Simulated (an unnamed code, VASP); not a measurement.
# GeH (Ge wire along [111], 24 atoms a period, H-terminated): VASP beside the unnamed code

Wanted: the spread between two codes on one cell, functional and k mesh. Of the first pair: The structure shown is the start of the unnamed-code relaxation below; VASP solves that cell, so the two are compared at the walk's first step.

Program: the unnamed code. Level of theory: plane waves, with VASP 6.6.1 beside it; PBE. Results are calculated unless marked as measured.

**1. Set-up**

The cell holds 48 atoms: 24 Ge and 24 H. Its edges and angles: a = 15.457 Å, b = 16.796 Å, c = 10.154 Å, α = 90.0°, β = 90.0°, γ = 90.0°. Vacuum lies along a and b. The structure's axis is c.

**2. The unnamed code: relaxation, PBE**

The unnamed code runs on its default PAW (the set named soft_2) files.

The two programs are compared at the cell with which this relaxation starts, whose forces are those of its first step.

input.yaml reads:

```yaml
crystal:
  lattice:
    - [15.457, 0.0, 0.0]
    - [0.0, 16.796, 0.0]
    - [0.0, 0.0, 10.154453755]
  atoms:
    - { symbol: Ge, position: [0.305801996, 0.498843416, 0.001355414] }
    - { symbol: Ge, position: [0.43402585, 0.706739592, 0.00280413] }
    - { symbol: Ge, position: [0.305801996, 0.501156584, 0.248644586] }
    - { symbol: Ge, position: [0.43402585, 0.293260408, 0.24719587] }
    - { symbol: Ge, position: [0.434201924, 0.706865285, 0.249157158] }
    - { symbol: Ge, position: [0.565135343, 0.499894217, 0.24977842] }
    - { symbol: H, position: [0.223037829, 0.681745365, 0.281690081] }
    - { symbol: H, position: [0.645518023, 0.681380447, 0.283109018] }
    - { symbol: H, position: [0.696622314, 0.344933899, 0.283546872] }
    - { symbol: H, position: [0.776989128, 0.473716983, 0.282935955] }
    - { symbol: H, position: [0.223607064, 0.457207913, 0.300231695] }
    - { symbol: H, position: [0.353301655, 0.248600763, 0.300392746] }
    - { symbol: H, position: [0.434514729, 0.794099937, 0.301636679] }
    - { symbol: H, position: [0.514673783, 0.248264234, 0.299784126] }
    - { symbol: Ge, position: [0.30527956, 0.638370546, 0.334176188] }
    - { symbol: Ge, position: [0.434587846, 0.43053382, 0.333554095] }
    - { symbol: Ge, position: [0.563065593, 0.637842589, 0.334687921] }
    - { symbol: Ge, position: [0.694601721, 0.431706957, 0.33613589] }
    - { symbol: Ge, position: [0.305485864, 0.638450061, 0.580530739] }
    - { symbol: Ge, position: [0.434387518, 0.430638639, 0.583111079] }
    - { symbol: Ge, position: [0.565240401, 0.636686224, 0.581975306] }
    - { symbol: Ge, position: [0.694630157, 0.431501347, 0.582491094] }
    - { symbol: H, position: [0.222817722, 0.403328897, 0.616877681] }
    - { symbol: H, position: [0.30382055, 0.274884565, 0.616270321] }
    - { symbol: H, position: [0.564988003, 0.275831423, 0.616445475] }
    - { symbol: H, position: [0.776563981, 0.612367557, 0.615020664] }
    - { symbol: H, position: [0.222817722, 0.596671103, 0.633122319] }
    - { symbol: H, position: [0.30382055, 0.725115435, 0.633729679] }
    - { symbol: H, position: [0.564988003, 0.724168577, 0.633554525] }
    - { symbol: H, position: [0.776563981, 0.387632443, 0.634979336] }
    - { symbol: Ge, position: [0.305485864, 0.361549939, 0.669469261] }
    - { symbol: Ge, position: [0.434387518, 0.569361361, 0.666888921] }
    - { symbol: Ge, position: [0.565240401, 0.363313776, 0.668024694] }
    - { symbol: Ge, position: [0.694630157, 0.568498653, 0.667508906] }
    - { symbol: Ge, position: [0.30527956, 0.361629454, 0.915823812] }
    - { symbol: Ge, position: [0.434587846, 0.56946618, 0.916445905] }
    - { symbol: Ge, position: [0.563065593, 0.362157411, 0.915312079] }
    - { symbol: Ge, position: [0.694601721, 0.568293043, 0.91386411] }
    - { symbol: H, position: [0.223607064, 0.542792087, 0.949768305] }
    - { symbol: H, position: [0.353301655, 0.751399237, 0.949607254] }
    - { symbol: H, position: [0.434514729, 0.205900063, 0.948363321] }
    - { symbol: H, position: [0.514673783, 0.751735766, 0.950215874] }
    - { symbol: H, position: [0.223037829, 0.318254635, 0.968309919] }
    - { symbol: H, position: [0.645518023, 0.318619553, 0.966890982] }
    - { symbol: H, position: [0.696622314, 0.655066101, 0.966453128] }
    - { symbol: H, position: [0.776989128, 0.526283017, 0.967064045] }
    - { symbol: Ge, position: [0.434201924, 0.293134715, 0.000842842] }
    - { symbol: Ge, position: [0.565135343, 0.500105783, 0.00022158] }
kpoints:
  mp_grid: { grid: [1, 1, 6] }
  band_path: { path: ["Γ", Z], npoints: 90 }
scf:
  occupations: { method: fermi_dirac, width: 0.05 }
hamiltonian:
  xc: pbe
relax:
  max_steps: 40
  f_tol: 0.02
output:
  stress: true
```

Started as:

```sh
> dft run input.yaml --threads 4 --pin off --max-ram 16384MiB --backend cpu --events-out ev --progress --plain --runs-dir out
```

Numbers of over 12 decimals in the logs are rounded to 6 here.

Output:

```text
Warning: output.stress: scf.convergence.dr2_threshold = 1e-7 eV (the SCF's general default) is looser than the 4.8e-9 eV advised for a printed stress (1e-10 eV for each atom of the cell: 48). What an SCF threshold leaves in a stress goes as its square root, and in the free energy as the threshold itself, and one threshold admits the most on a small cell: [figures from the program's tests cut] Every solve of this run  [...]
Engine: dft, aarch64-unknown-linux-gnu
Pseudopotentials: kind: paw
Pseudopotential: Ge, paw, valence charge 14, recommended cutoff 420 eV (normal), Ge.paw
Pseudopotential: H, paw, valence charge 1, recommended cutoff 420 eV (normal), H.paw
Functional definition: PBE
  parameter kappa = 0.804
  parameter beta = 0.066725
  exchange = pbe_x(kappa = kappa, mu = beta*pi^2/3)
  correlation = pbe_c(beta = beta)
Crystal: 48 atoms, lattice volume = 2636.256 Å³
Basis set: ecut = 420 eV, 51475 PW (Γ), exchange–correlation on 216×240×144 points (8 copies of the dense FFT grid, shifted against one another)
Bands: 228, of which v1, the nominal top of the filled ones, is band 180 counted from 1 (179 counted from 0)
Symmetry: 2 space group operations
Space group: P2 (ITA 3), of the structure as read, at distance tolerance 1.4e-4 Å
k-points: 4 of 6
Non-local potential: Ge, projectors of the file, l = 0: 2, l = 1: 2, l = 2: 3, l = 3: 1
Non-local potential: H, projectors of the file, l = 0: 2, l = 1: 1
PAW form: soft (Blöchl's): semilocal exchange-correlation on the pseudo side does not see the compensation charge
PAW one-centre angular grid: Ge, 590 points (default); XC on 64 Gauss nodes
PAW one-centre angular grid: H, 110 points (default); XC on 64 Gauss nodes
Initial density: superposition of atomic densities (neutral atoms: chi_scale 0, normalization atom), corrected by the library's trained network
Initial wavefunctions: pseudopotential atomic-orbital guess
Functional: x = pbe(κ = 0.804, μ = 0.219515), c = pbe(β = 0.066725)
SCF iter   1: F=—  HF=-103455.111171 eV  |F-HF|=—  |Δ(HF+E_count)|=         —  Δρ=1.17e-3  dr2=5.11e-2  ethr=1.77e-3  ⟨swp⟩=6.5  Hψ=3704  notcnv=0  defer=47
preconditioner: auto → Resta (q_TF=auto, 1.958 Å⁻¹)  ε∞=1.4  [insulator: Δε(μ)=2.296 eV  Ē_g=21.644 eV  σ=0.050 eV  W_gap=1.00  n_scr=328 (ndim 8)  ℏωp=13.7 eV  f_vac=0.675  D(μ)=0.00/eV (n_scr^D=0)  ε∞_Penn≈1.4  vacuum switching on, ρ_ref=3.4e-2 e/Å³]
SCF iter   2: F=—  HF=-103455.116408 eV  |F-HF|=—  |Δ(HF+E_count)|=   5.24e-3  Δρ=5.12e-4  dr2=1.01e-2  ethr=1.42e-5  ⟨swp⟩=2.0  Hψ=1792  notcnv=0  defer=152
SCF iter   3: F=—  HF=-103455.121420 eV  |F-HF|=—  |Δ(HF+E_count)|=   5.01e-3  Δρ=2.16e-4  dr2=1.95e-3  ethr=2.80e-6  ⟨swp⟩=2.0  Hψ=1471  notcnv=0  defer=152
SCF iter   4: F=—  HF=-103455.123404 eV  |F-HF|=—  |Δ(HF+E_count)|=   1.98e-3  Δρ=7.26e-5  dr2=2.16e-4  ethr=5.43e-7  ⟨swp⟩=2.0  Hψ=1391  notcnv=0  defer=152
SCF iter   5: F=—  HF=-103455.123512 eV  |F-HF|=—  |Δ(HF+E_count)|=   1.07e-4  Δρ=3.66e-5  dr2=1.76e-4  ethr=6.01e-8  ⟨swp⟩=2.0  Hψ=1471  notcnv=0  defer=152
SCF iter   6: F=-103455.123497 eV  HF=-103455.123497 eV  |F-HF|=3.91e-7  |Δ(HF+E_count)|=   1.52e-5  Δρ=1.07e-5  dr2=5.25e-6  ethr=2.78e-9  ⟨swp⟩=3.0  Hψ=2803  notcnv=0
SCF 1 converged in 6 iterations: F = -103455.123497 eV  dr2 = 5.25e-6
  greatest PAW one-centre occupation: 0.998 electrons in one spin orbital (limit 2), on the Ge atom at site 3 (counted from 0), in its partial waves of l = 2
relax step   1: F+E_penalty+E_count = -103455.12349710 eV  Δ(F+E_penalty+E_count) = +0.000e0 eV  max|allowed force component| = 1.847e-1 eV/Å  Δτ_max = 0.0000 Å  (6 SCF iters, dr2 threshold 1.00e-5 eV, accepted)
Initial density: handed on by an earlier stage of this run
Initial wavefunctions: those handed on with the density
iter 1 solved again at ethr=3.73e-5 eV; its pass at ethr=3.10e-3 eV (dr2=1.34e-1 eV) is discarded
SCF iter   1: F=—  HF=-103455.215349 eV  |F-HF|=—  |Δ(HF+E_count)|=         —  Δρ=2.89e-3  dr2=1.40e-1  ethr=3.73e-5  ⟨swp⟩=2.0  Hψ=2436  notcnv=0  defer=165
[...]
k-point 2: bands = [... 176 lower, -3.2928, -3.1117, -3.0970, -3.0156, 0.0254, 0.0548, 0.2482, 0.3870, ... 44 higher]
  k-point 3: bands = [... 176 lower, -3.2414, -3.1388, -3.1388, -3.1103, 0.0125, 0.0136, 0.1745, 0.4791, ... 44 higher]
--- Relaxed structure (4 steps of the walk, 4 accepted, 0 SCFs on fresh bases) ---
  F+E_penalty+E_count = -103455.19642390 eV   max|allowed force component| = 4.993e-3 eV/Å
  atoms:
    - { symbol: Ge, position: [0.307086, 0.499511, 0.00301164] }
    - { symbol: Ge, position: [0.434871, 0.706070, 0.00605183] }
    - { symbol: Ge, position: [0.307086, 0.500489, 0.246988] }
    - { symbol: Ge, position: [0.434871, 0.293930, 0.243948] }
    - { symbol: Ge, position: [0.434936, 0.705149, 0.248704] }
    - { symbol: Ge, position: [0.565374, 0.499365, 0.248909] }
    - { symbol: H, position: [0.224000, 0.680797, 0.285629] }
    - { symbol: H, position: [0.645899, 0.680658, 0.288982] }
    - { symbol: H, position: [0.696763, 0.344204, 0.289929] }
    - { symbol: H, position: [0.776963, 0.472991, 0.290337] }
    - { symbol: H, position: [0.224096, 0.456543, 0.294363] }
    - { symbol: H, position: [0.353999, 0.248260, 0.292988] }
    - { symbol: H, position: [0.434927, 0.792857, 0.297698] }
    - { symbol: H, position: [0.515291, 0.247794, 0.293399] }
    - { symbol: Ge, position: [0.306527, 0.636928, 0.334631] }
    - { symbol: Ge, position: [0.434966, 0.430081, 0.334422] }
    - { symbol: Ge, position: [0.563052, 0.636483, 0.336346] }
    - { symbol: Ge, position: [0.693552, 0.431366, 0.339381] }
    - { symbol: Ge, position: [0.305691, 0.637439, 0.577285] }
    - { symbol: Ge, position: [0.433770, 0.430714, 0.582241] }
    - { symbol: Ge, position: [0.563970, 0.635995, 0.580321] }
    - { symbol: Ge, position: [0.692651, 0.431774, 0.582036] }
    - { symbol: H, position: [0.222063, 0.403589, 0.623264] }
    - { symbol: H, position: [0.303147, 0.275273, 0.623673] }
    - { symbol: H, position: [0.564116, 0.275890, 0.622314] }
    - { symbol: H, position: [0.775190, 0.612077, 0.618958] }
    - { symbol: H, position: [0.222063, 0.596411, 0.626736] }
    - { symbol: H, position: [0.303147, 0.724727, 0.626327] }
    - { symbol: H, position: [0.564116, 0.724110, 0.627686] }
    - { symbol: H, position: [0.775190, 0.387923, 0.631042] }
    - { symbol: Ge, position: [0.305691, 0.362561, 0.672715] }
    - { symbol: Ge, position: [0.433770, 0.569286, 0.667759] }
    - { symbol: Ge, position: [0.563970, 0.364005, 0.669679] }
    - { symbol: Ge, position: [0.692651, 0.568226, 0.667964] }
    - { symbol: Ge, position: [0.306527, 0.363072, 0.915369] }
    - { symbol: Ge, position: [0.434966, 0.569919, 0.915578] }
    - { symbol: Ge, position: [0.563052, 0.363517, 0.913654] }
    - { symbol: Ge, position: [0.693552, 0.568634, 0.910619] }
    - { symbol: H, position: [0.224096, 0.543457, 0.955637] }
    - { symbol: H, position: [0.353999, 0.751740, 0.957012] }
    - { symbol: H, position: [0.434927, 0.207143, 0.952302] }
    - { symbol: H, position: [0.515291, 0.752206, 0.956601] }
    - { symbol: H, position: [0.224000, 0.319203, 0.964371] }
    - { symbol: H, position: [0.645899, 0.319342, 0.961018] }
    - { symbol: H, position: [0.696763, 0.655796, 0.960071] }
    - { symbol: H, position: [0.776963, 0.527009, 0.959663] }
    - { symbol: Ge, position: [0.434936, 0.294851, 0.00129596] }
    - { symbol: Ge, position: [0.565374, 0.500635, 0.00109053] }
```

Run time: 48 min. Hardware: 4 threads of Arm Neoverse V1, shared host; peak memory 12 GiB.

**3. VASP: single point, PBE, start cell, pair 1**

The same cell, functional, mesh and smearing now go to VASP, with its own data sets.

Lines of VASP's logs that name or quote its potential files are left out.

INCAR reads:

```
SYSTEM = GeH
PREC = Accurate
ENCUT = 410
EDIFF = 1E-06
NELM = 120
ISMEAR = -1
SIGMA = 0.05
LREAL = Auto
ALGO = Normal
GGA = PE
NBANDS = 216
LORBIT = 11
LWAVE = .FALSE.
LCHARG = .FALSE.
ISIF = 2
LASPH = .TRUE.
GGA_COMPAT = .FALSE.
EFERMI = MIDGAP
KPAR = 4
```

POSCAR reads:

```
GeH
1.0
   15.4570000000      0.0000000000      0.0000000000
    0.0000000000     16.7960000000      0.0000000000
    0.0000000000      0.0000000000     10.1544537550
Ge H
24 24
Direct
    0.3058019667      0.4988434151      0.0013553659
    0.4340258782      0.7067395809      0.0028040898
    0.3058019667      0.5011565849      0.2486445909
    0.4340258782      0.2932604191      0.2471958670
    0.4342019150      0.7068652655      0.2491571247
    0.5651353432      0.4998942010      0.2497783792
    0.3052795497      0.6383705644      0.3341761615
    0.4345878243      0.4305338176      0.3335540699
    0.5630656013      0.6378425816      0.3346879074
    0.6946017338      0.4317069540      0.3361358435
    0.3054858640      0.6384500476      0.5805307228
    0.4343875267      0.4306386640      0.5831110191
    0.5652404089      0.6366862348      0.5819752614
    0.6946301352      0.4315013694      0.5824910941
    0.3054858640      0.3615499524      0.6694692340
    0.4343875267      0.5693613360      0.6668889377
    0.5652404089      0.3633137652      0.6680246955
    0.6946301352      0.5684986306      0.6675088628
    0.3052795497      0.3616294356      0.9158237953
    0.4345878243      0.5694661824      0.9164458869
    0.5630656013      0.3621574184      0.9153120495
    0.6946017338      0.5682930460      0.9138641134
    0.4342019150      0.2931347345      0.0008428322
    0.5651353432      0.5001057990      0.0002215777
    0.2230378469      0.6817453560      0.2816900788
    0.6455180177      0.6813804477      0.2831089635
    0.6966223070      0.3449339128      0.2835468502
    0.7769891311      0.4737169564      0.2829359360
    0.2236070389      0.4572079066      0.3002316965
    0.3533016756      0.2486007383      0.3003927096
    0.4345147183      0.7940999643      0.3016366958
    0.5146738047      0.2482642296      0.2997841097
    0.2228177525      0.4033288878      0.6168776804
    0.3038205344      0.2748845558      0.6162702622
    0.5649880313      0.2758314480      0.6164454562
    0.7765639516      0.6123675280      0.6150206627
    0.2228177525      0.5966711122      0.6331222765
    0.3038205344      0.7251154442      0.6337296947
    0.5649880313      0.7241685520      0.6335545006
    0.7765639516      0.3876324720      0.6349792942
    0.2236070389      0.5427920934      0.9497682604
    0.3533016756      0.7513992617      0.9496072473
    0.4345147183      0.2059000357      0.9483632611
    0.5146738047      0.7517357704      0.9502158472
    0.2230378469      0.3182546440      0.9683098781
    0.6455180177      0.3186195523      0.9668909933
    0.6966223070      0.6550660872      0.9664531066
    0.7769891311      0.5262830436      0.9670640208
```

KPOINTS reads:

```
Automatic mesh
0
Gamma
1 1 6
0 0 0
```

Potentials, in the order of the species: Ge_d and H (PBE family, release 64).

Started as:

```sh
> mpirun -np 8 vasp_std
```

Output:

```text
[banner, memory and clock lines left out]
running    8 mpi-ranks, on    1 nodes
[...]
|                                                                             |
|           W    W    AA    RRRRR   N    N  II  N    N   GGGG   !!!           |
|           W    W   A  A   R    R  NN   N  II  NN   N  G    G  !!!           |
|           W    W  A    A  R    R  N N  N  II  N N  N  G       !!!           |
|           W WW W  AAAAAA  RRRRR   N  N N  II  N  N N  G  GGG   !            |
|           WW  WW  A    A  R   R   N   NN  II  N   NN  G    G                |
|           W    W  A    A  R    R  N    N  II  N    N   GGGG   !!!           |
|                                                                             |
|     For optimal performance we recommend to set                             |
|       NCORE = 2 up to number-of-cores-per-socket                            |
|     NCORE specifies how many cores store one orbital (NPAR=cpu/NCORE).      |
|     This setting can greatly improve the performance of VASP for DFT.       |
|     The default, NCORE=1 might be grossly inefficient on modern             |
|     multi-core architectures or massively parallel machines. Do your        |
|     Unfortunately you need to use the default for GW and RPA                |
|     calculations (for HF NCORE is supported but not extensively tested      |
|     yet).                                                                   |
|                                                                             |

 LDA part: xc-table for (Slater+PW92), standard interpolation
 POSCAR, INCAR and KPOINTS ok, starting setup
[...]
entering main loop
       N       E                     dE             d eps       ncg     rms          rms(c)
DAV:   1     0.349582547207E+04    0.34958E+04   -0.15453E+05  1856   0.198E+03
DAV:   2     0.413583097939E+03   -0.30822E+04   -0.29907E+04  2328   0.462E+02
DAV:   3    -0.146364299606E+03   -0.55995E+03   -0.55144E+03  2416   0.202E+02
DAV:   4    -0.189622035055E+03   -0.43258E+02   -0.43027E+02  2000   0.624E+01
[...]
DAV:  25    -0.184290548951E+03   -0.20293E-05   -0.31224E-07  1264   0.153E-02    0.274E-04
DAV:  26    -0.184290550083E+03   -0.11316E-05   -0.20202E-07  1184   0.548E-03    0.264E-04
DAV:  27    -0.184290550237E+03   -0.15496E-06   -0.90737E-08  1216   0.287E-03
   1 F= -.18429055E+03 E0= -.18429055E+03  d E =-.157395E-09
```

Parts of OUTCAR (step 3):

```text
  Total       -4.3479582     -4.3022819    -14.9690627      0.0000000      0.0022474      0.0000000
  in kB       -2.6424593     -2.6146997     -9.0974055      0.0000000      0.0013658      0.0000000
  external PRESSURE =      -4.7848548 kB  Pullay stress =       0.0000000 kB

 POSITION                                       TOTAL-FORCE (eV/Angst)
 -----------------------------------------------------------------------------------
      4.72678      8.37857      0.01376        -0.016146      0.024565      0.156844
      6.70874     11.87040      0.02847         0.007972      0.039001      0.165032
      4.72678      8.41743      2.52485        -0.016146     -0.024565     -0.156844
      6.70874      4.92560      2.51014         0.007972     -0.039001     -0.165032
      6.71146     11.87251      2.53005        -0.004393      0.022916     -0.178206
      8.73530      8.39622      2.53636         0.008359      0.007864     -0.128630
      4.71871     10.72207      3.39338        -0.021646      0.015670      0.174820
      6.71742      7.23125      3.38706        -0.011694     -0.003826      0.126317
      8.70330     10.71320      3.39857         0.026889      0.006063      0.153549
     10.73646      7.25095      3.41328         0.031636     -0.026456      0.164307
      4.72189     10.72341      5.89497        -0.041266      0.010826     -0.160844
      6.71433      7.23301      5.92117         0.000508     -0.010351     -0.129882
      8.73692     10.69378      5.90964        -0.007998      0.027333     -0.155002
     10.73690      7.24750      5.91488         0.024742     -0.008173     -0.177423
[...]
-----------------------------------------------------------------------------------
    total drift:                               -0.012237      0.000002     -0.000063

  FREE ENERGIE OF THE ION-ELECTRON SYSTEM (eV)
  ---------------------------------------------------
  free  energy   TOTEN  =      -184.2905502375 eV

  energy  without entropy=     -184.2905502373  energy(sigma->0) =     -184.29055024

[... 3 further parts left out ...]
[key lines of the parts left out:]
E-fermi :  -1.9884
```

**4. Side by side**

Known differences besides the potentials themselves: the cutoff is 420 eV in the unnamed code and 410 eV in VASP (PREC = Accurate, projectors in real space). Total energies have different zeros and are not compared.

Forces on 10 of the 48 atoms, those with the largest forces and the largest differences (eV/Å; atoms numbered as in POSCAR):

```tsv
atom	unnamed code x, y, z	VASP x, y, z
Ge5	-0.002, 0.008, -0.185	-0.004, 0.023, -0.178
Ge7	-0.006, 0.006, 0.185	-0.022, 0.016, 0.175
Ge10	0.013, -0.020, 0.178	0.032, -0.026, 0.164
Ge11	-0.024, 0.001, -0.178	-0.041, 0.011, -0.161
Ge14	0.009, -0.002, -0.185	0.025, -0.008, -0.177
Ge15	-0.024, -0.001, 0.178	-0.041, -0.011, 0.161
Ge18	0.009, 0.002, 0.185	0.025, 0.008, 0.177
Ge19	-0.006, -0.006, -0.185	-0.022, -0.016, -0.175
Ge22	0.013, 0.020, -0.178	0.032, 0.026, -0.164
Ge23	-0.002, -0.008, 0.185	-0.004, -0.023, 0.178
```

The forces differ by 12 meV/Å r.m.s., which is 15.6 % of the r.m.s. force of 0.074 eV/Å (both taken over all components).

**5. The unnamed code: relaxation, PBE**

This run makes the geometry at which the two programs are then compared.

The structure compared here is the end of the unnamed-code relaxation.

This is the run of step 2 again, met here at its other cell.

(Continued in part 2 of 2.)

[Lines on the potential files, build, host, timing and source positions are cut from VASP's logs without a mark.]

[Logs are printed without paths, hosts, clocks, repeated set-up lines and the standing remarks that a program may print on its own settings, such as how far it seeks lower states.]

[Hosts, paths, dates, database ids (printed as entryN), source tags and the programs' standing remarks are cut or masked in the printed files.]

[VASP runs that did not converge can be left out without a line of their own.]
